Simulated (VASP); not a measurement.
# CBrCl₂F: constrained RPA: how the levels kept from screening move one pair's Coulomb integrals

CBrCl₂F, molecule in box, 5 atoms in the cell. PBE, constrained RPA for the effective Coulomb interaction; PAW potentials F_GW, C_GW, Cl_GW, Br_GW (PBE set).

Room added around the molecule (Å): 8; Target states: HOMO and LUMO; Empty bands asked for: 355; Cutoff of the response function (eV): 80.

## Input

INCAR.step1:
```
SYSTEM = CBrCl2F
ENCUT = 490 ; PREC = Accurate
ISMEAR = -1 ; SIGMA = 0.02
LASPH = .TRUE. ; EDIFF = 1E-7
GGA = PE ; ALGO = Normal
NELM = 150 ; LWAVE = .TRUE.
LCHARG = .FALSE.
```

INCAR.step2, as INCAR.step1 but for:
```
- NELM = 150
+ NELM = 40
+ NELMIN = 12
+ NBANDS = 371
+ LOPTICS = .TRUE.
```

INCAR.step3:
```
SYSTEM = CBrCl2F
ENCUT = 490 ; PREC = Accurate
ISMEAR = -1 ; SIGMA = 0.02
LASPH = .TRUE. ; GGA = PE
ALGO = CRPA ; NBANDS = 372
ENCUTGW = 80 ; PRECFOCK = Fast
LOCALIZED_BASIS = BLOCH ; LWAVE = .FALSE.
LCHARG = .FALSE. ; NTARGET_STATES = 16 17
```

INCAR.step4, as INCAR.step3 but for:
```
+ NCRPA_BANDS = 16 17
```

INCAR.step5 to INCAR.step6 change the same tag again: NCRPA_BANDS = 15 16 17 18, 14 15 16 17 18 19.

KPOINTS:
```
k-points
0
Gamma
  1 1 1
```

POSCAR:
```
CBrCl2F
1.0
   10.7900000000      0.0000000000      0.0000000000
    0.0000000000     10.9100000000      0.0000000000
    0.0000000000      0.0000000000     10.0200000000
F C Cl Br
1 1 2 1
Direct
    0.4995783200      0.4842071500      0.6009331300
    0.5123864600      0.4739963300      0.4691966000
    0.6294207600      0.3664619700      0.4356636700
    0.3705792400      0.4258386800      0.4010229500
    0.5579101000      0.6335380300      0.3990668700
```

Commands (each step's output is kept before the next begins):
```
cat potpaw_PBE.64/F_GW/POTCAR potpaw_PBE.64/C_GW/POTCAR potpaw_PBE.64/Cl_GW/POTCAR potpaw_PBE.64/Br_GW/POTCAR > POTCAR
cp INCAR.step1 INCAR
mpirun -np 4 vasp_std > vasp.out
cp INCAR.step2 INCAR
mpirun -np 4 vasp_std > vasp.out
cp INCAR.step3 INCAR
mpirun -np 4 vasp_std > vasp.out
rm WFULL*.tmp
cp INCAR.step4 INCAR
mpirun -np 4 vasp_std > vasp.out
rm WFULL*.tmp
cp INCAR.step5 INCAR
mpirun -np 4 vasp_std > vasp.out
rm WFULL*.tmp
cp INCAR.step6 INCAR
mpirun -np 4 vasp_std > vasp.out
```

## Result

- Smallest screened Coulomb mean in the table (eV): 6.44
- Largest (eV): 6.45

The same integrals with different levels kept from screening:

| Transitions left out of the screening | Number of target states | Screened Coulomb mean (eV) | Screened exchange between states (eV) | Bare exchange between states (eV) |
|---|---|---|---|---|
| nothing | 2 | 6.44 | 0.18 | 0.29 |
| HOMO and LUMO (bands 16 to 17) | 2 | 6.44 | 0.21 | 0.29 |
| HOMO-1 to LUMO+1 (bands 15 to 18) | 2 | 6.44 | 0.21 | 0.29 |
| HOMO-2 to LUMO+2 (bands 14 to 19) | 2 | 6.45 | 0.21 | 0.29 |

Target levels:

| Band | Energy (eV) | Occupation |
|---|---|---|
| 16 | -6.71 | 1.00 |
| 17 | -2.18 | 0.00 |

VASP 6.6.1 took 341 s on 4 cores (Intel Xeon Platinum 8488C (Sapphire Rapids)), a shared host.
